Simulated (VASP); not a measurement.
Calculation: optB88-vdW, VASP's PBE PAW potentials (set 64) (plane waves; VASP).

Input for VASP

**INCAR**
```
! general
SYSTEM    =  TaC
PREC      =  Accurate
ENCUT     =  520
LREAL     =  .FALSE.
LASPH     =  .TRUE.
ICHARG    =  11

! electronic loop
EDIFF     =  1E-7
NELM      =  100
ALGO      =  Normal
LMAXMIX   =  6

! smearing
ISMEAR    =  0
SIGMA     =  0.05

! functional
GGA       =  BO
LUSE_VDW  =  .TRUE.
AGGAC     =  0.0
PARAM1    =  0.1833333333
PARAM2    =  0.22

! output
LWAVE     =  .FALSE.
LCHARG    =  .FALSE.
LORBIT    =  11
```

POSCAR:
```
TaC
1
   -0.0000000000     2.2418741681     2.2418741681
    2.2418741681    -0.0000000000     2.2418741681
    2.2418741681     2.2418741681     0.0000000000
Ta C
1 1
Direct
  0.0000000000   0.0000000000   0.0000000000
  0.5000000000   0.5000000000   0.5000000000
```

### KPOINTS
```
k-points along high-symmetry lines
15
Line-mode
Reciprocal
  0.000000   0.000000   0.000000 ! GAMMA
  0.500000   0.000000   0.500000 ! X

  0.500000   0.000000   0.500000 ! X
  0.625000   0.250000   0.625000 ! U

  0.375000   0.375000   0.750000 ! K
  0.000000   0.000000   0.000000 ! GAMMA

  0.000000   0.000000   0.000000 ! GAMMA
  0.500000   0.500000   0.500000 ! L

  0.500000   0.500000   0.500000 ! L
  0.500000   0.250000   0.750000 ! W

  0.500000   0.250000   0.750000 ! W
  0.500000   0.000000   0.500000 ! X
```

POTCAR, in this order: Ta_pv C (PBE.64 set). Program: vasp_std. Read from the step before: CHGCAR.

Output of the run:

**OSZICAR**
```
       N       E                     dE             d eps       ncg     rms          rms(c)
DAV:   1     0.823670656190E+02    0.82367E+02   -0.83854E+03  1988   0.133E+03
DAV:   2    -0.123956937918E+02   -0.94763E+02   -0.91069E+02  2267   0.311E+02
DAV:   3    -0.152829163463E+02   -0.28872E+01   -0.27218E+01  2535   0.467E+01
DAV:   4    -0.153582658506E+02   -0.75350E-01   -0.70689E-01  2362   0.559E+00
DAV:   5    -0.153602325090E+02   -0.19667E-02   -0.19172E-02  2620   0.643E-01
DAV:   6    -0.153602787040E+02   -0.46195E-04   -0.46191E-04  2363   0.781E-02
DAV:   7    -0.153602796868E+02   -0.98276E-06   -0.98314E-06  2604   0.114E-02
DAV:   8    -0.153602797220E+02   -0.35191E-07   -0.34020E-07  1886   0.211E-03
   1 F= -.15360280E+02 E0= -.15359940E+02  d E =-.680244E-03
```

**OUTCAR**
```
 val. band max:        7.4150753267   @ k =   0.0357   0.0357   0.0357

 cond. band min:       7.4846570192   @ k =   0.5000   0.1250   0.6250



 k-point     1 :       0.0000    0.0000    0.0000
  band No.  band energies     occupation
      1     -27.1062      2.00000
      2     -27.1062      2.00000
      3     -27.1062      2.00000
      4      -6.4849      2.00000
      5       6.8115      2.00000
      6       6.8115      2.00000
      7       6.8115      2.00000
      8       7.6261      0.00000
      9       7.6261      0.00000
     10       7.6261      0.00000
     11       8.7373      0.00000

 k-point     2 :       0.0357    0.0000    0.0357
  band No.  band energies     occupation
      1     -27.1144      2.00000
      2     -27.1091      2.00000
      3     -27.1091      2.00000
      4      -6.4383      2.00000
      5       6.6436      2.00000
      6       6.6436      2.00000
      7       6.7541      2.00000
      8       6.9426      2.00000
      9       7.8569      0.00000
     10       7.8569      0.00000
     11       8.7570      0.00000

 k-point     3 :       0.0714    0.0000    0.0714
  band No.  band energies     occupation
      1     -27.1382      2.00000
      2     -27.1177      2.00000
      3     -27.1177      2.00000
      4      -6.3014      2.00000
      5       5.9344      2.00000
      6       6.3621      2.00000
      7       6.3621      2.00000
      8       6.5900      2.00000
      9       8.3241      0.00000
     10       8.3241      0.00000
     11       8.8156      0.00000

 k-point     4 :       0.1071    0.0000    0.1071
  band No.  band energies     occupation
      1     -27.1762      2.00000
      2     -27.1314      2.00000
      3     -27.1314      2.00000
      4      -6.0825      2.00000
      5       4.9574      2.00000
      6       6.1106      2.00000
      7       6.1106      2.00000
      8       6.3405      2.00000
      9       8.8750      0.00000
     10       8.8750      0.00000
...
```

The density is held fixed in this step, so its total energy and stress have no physical meaning. Unless said otherwise, spin-orbit coupling is left out, though it shifts the bands of the heavy elements here.

The compound is TaC in the rock salt structure. It was relaxed first. The electron count is odd and the run is not spin-polarised, which forces a metal.
